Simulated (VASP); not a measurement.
VASP runs on YN (rock salt) share one base input (PBE GGA, plane waves, VASP's PBE PAW potentials (set 64)) and change the settings named in each case.

File POSCAR:
```
YN
1
    0.0000000000     2.4888000000     2.4888000000
    2.4888000000     0.0000000000     2.4888000000
    2.4888000000     2.4888000000     0.0000000000
Y N
1 1
Direct
  0.0000000000   0.0000000000   0.0000000000
  0.5000000000   0.5000000000   0.5000000000
```

KPOINTS:
```
Automatic mesh
0
Gamma
8 8 8
0 0 0
```

INCAR:
```
! general
SYSTEM =YN
PREC   =Accurate
ENCUT  =520   ! plane-wave cut-off (eV)
LREAL  =.FALSE.   ! projection in real space or not
LASPH  =.TRUE.   ! aspherical one-centre terms

! electronic loop
EDIFF  =1E-6
NELM   =100   ! most electronic steps
ALGO   =Normal   ! blocked Davidson
LMAXMIX=4

! smearing
ISMEAR =0   ! Gaussian
SIGMA  =0.05

! functional
GGA    =PE   ! PBE

! ions
ISIF   =2

! output
LWAVE  =.FALSE.
LCHARG =.FALSE.
```

POTCAR, in this order: Y_sv N (PBE.64 set). Program: vasp_std.

```tsv
change	gap on the mesh (eV)	−TS (eV)
base run	0.27	0.0000
ISMEAR = 1, SIGMA = 0.02	0.27	0.0000
ISMEAR = -1, SIGMA = 0.2	not read (smearing leaves band edges partly filled)	(withheld)
ISMEAR = 2, SIGMA = 0.2	0.27	0.0000
SIGMA = 0.01	0.27	0.0000
ISMEAR = -1	0.27	-0.0003
ISMEAR = -5, SIGMA removed	0.27	0.0000
ISMEAR = -4, SIGMA removed	0.27	0.0000
```

Question: Fill in the withheld entry.

Answer: 
- ISMEAR = -1, SIGMA = 0.2, −TS (eV): -0.0173

Left out are runs that ran out of time, are held back, or changed the cell or the kind of run, fixed moments of cells without a moment, rows past the twelfth, gaps on odd meshes, pressures of charged cells and columns that move by less than the noise.

The compound is YN in the rock salt structure. The cell was not relaxed at this level.
